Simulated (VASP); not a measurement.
All values below come from LDA (Ceperley-Alder, Perdew-Zunger), VASP's LDA PAW potentials (set 64) (plane waves; VASP).

Input for VASP

File POSCAR:
```
VI2
1
    4.0727360000     0.0000000000     0.0000000000
   -2.0363680000     3.5270930000     0.0000000000
    0.0000000000     0.0000000000     7.0437760000
V I
1 2
Direct
  0.0068870000  -0.0165850000  -0.0069310000
  0.6612560000   0.3392150000   0.7807820000
  0.3318580000   0.6773700000   0.2261490000
```

### KPOINTS
```
Automatic mesh
0
Gamma
6 6 3
0 0 0
```

### INCAR
```
! general
SYSTEM  = VI2
PREC    = Accurate
ENCUT   = 300
LREAL   = F   ! projection in real space or not
LASPH   = T   ! aspherical one-centre terms

! electronic loop
EDIFF   = 1E-6
NELM    = 100   ! most electronic steps
ALGO    = Normal   ! blocked Davidson
LMAXMIX = 4   ! l cut-off of mixed one-centre charges

! smearing
ISMEAR  = -1   ! Fermi-Dirac
SIGMA   = 0.02   ! width (eV)

! spin
ISPIN   = 2

! ions
ISIF    = 2   ! forces and stress, cell fixed

! output
LWAVE   = F
LCHARG  = F
LORBIT  = 11   ! lm-projected
```

POTCAR, in this order: V_sv I (LDA.64 set). Program: vasp_std. The INCAR's line for the spin-polarised start is left out here.

Output

**OSZICAR**
```
       N       E                     dE             d eps       ncg     rms          rms(c)
DAV:   1     0.123074652692E+03    0.12307E+03   -0.96892E+03  4960   0.873E+02
DAV:   2    -0.783214224565E+01   -0.13091E+03   -0.12866E+03  4940   0.255E+02
DAV:   3    -0.147997028274E+02   -0.69676E+01   -0.68608E+01  4658   0.535E+01
DAV:   4    -0.149845186909E+02   -0.18482E+00   -0.18337E+00  6308   0.843E+00
DAV:   5    -0.149858240241E+02   -0.13053E-02   -0.13042E-02  4962   0.581E-01    0.103E+01
DAV:   6    -0.149323723441E+02    0.53452E-01   -0.78580E+00  4662   0.215E+01    0.695E+00
DAV:   7    -0.147421427396E+02    0.19023E+00   -0.16937E+00  4670   0.123E+01    0.327E+00
DAV:   8    -0.147600609617E+02   -0.17918E-01   -0.14735E-01  5020   0.241E+00    0.151E+00
DAV:   9    -0.147547674971E+02    0.52935E-02   -0.29858E-02  4974   0.152E+00    0.620E-01
DAV:  10    -0.147545227412E+02    0.24476E-03   -0.34491E-03  5232   0.374E-01    0.228E-01
DAV:  11    -0.147547223086E+02   -0.19957E-03   -0.29377E-04  4810   0.977E-02    0.685E-02
DAV:  12    -0.147547574725E+02   -0.35164E-04   -0.69718E-05  4834   0.573E-02    0.260E-02
DAV:  13    -0.147547602196E+02   -0.27471E-05   -0.46331E-06  4446   0.153E-02    0.109E-02
DAV:  14    -0.147547615798E+02   -0.13602E-05   -0.11098E-06  3004   0.936E-03    0.485E-03
DAV:  15    -0.147547621715E+02   -0.59162E-06   -0.56042E-07  2350   0.468E-03
   1 F= -.14754762E+02 E0= -.14754762E+02  d E =-.219352E-09  mag=     3.0001
```

### OUTCAR
```
------------------------ aborting loop because EDIFF is reached ----------------------------------------
  FORCE on cell =-STRESS in cart. coord.  units (eV):
  Direction    XX          YY          ZZ          XY          YZ          ZX
  --------------------------------------------------------------------------------------
  Total       -1.8470845     -1.7328485     -1.7523571      0.0359105      0.0290852     -0.0274208
  in kB      -29.2474919    -27.4386332    -27.7475406      0.5686212      0.4605463     -0.4341923
  external PRESSURE =     -28.1445552 kB  Pullay stress =       0.0000000 kB
  volume of cell :      101.18
      direct lattice vectors                 reciprocal lattice vectors
     4.072736000  0.000000000  0.000000000     0.245535188  0.141759800  0.000000000
    -2.036368000  3.527093000  0.000000000     0.000000000  0.283519601  0.000000000
     0.000000000  0.000000000  7.043776000     0.000000000  0.000000000  0.141969307
 POSITION                                       TOTAL-FORCE (eV/Angst)
 -----------------------------------------------------------------------------------
     -1.97455      3.46860      6.99496        -0.466754      0.427091      0.357131
      2.00235      1.19644      5.49965         0.253027     -0.232127      0.167107
     -0.02780      2.38915      1.59294         0.213727     -0.194964     -0.524239
 -----------------------------------------------------------------------------------
    total drift:                               -0.000587     -0.000293     -0.000525
  FREE ENERGIE OF THE ION-ELECTRON SYSTEM (eV)
  ---------------------------------------------------
  free  energy   TOTEN  =       -14.7547621715 eV

  energy  without entropy=      -14.7547621712  energy(sigma->0) =      -14.75476217

 total charge

# of ion       s       p       d       tot
------------------------------------------
    1        2.172   6.098   3.118  11.388
    2        1.508   2.789   0.032   4.329
    3        1.509   2.779   0.024   4.313
--------------------------------------------------
tot          5.189  11.666   3.174  20.030

 magnetization (x)

# of ion       s       p       d       tot
------------------------------------------
    1        0.030   0.017   2.552   2.600
    2       -0.002  -0.048   0.017  -0.033
    3       -0.001  -0.040   0.011  -0.030
--------------------------------------------------
tot          0.026  -0.071   2.581   2.536
```
(Selected blocks of OUTCAR.)

At this cut-off the stress carries a Pulay error, which pulls relaxed volumes low. The run starts from a moment on V. With one V per cell the order can only be ferromagnetic; VI2 is an antiferromagnet, whose order would need a larger cell.

The structure comes from a computed database's VI2 entry (P-3m1); how it stands against other phases isn't given here. The cell was not relaxed at this level, atoms are displaced from their ideal sites.
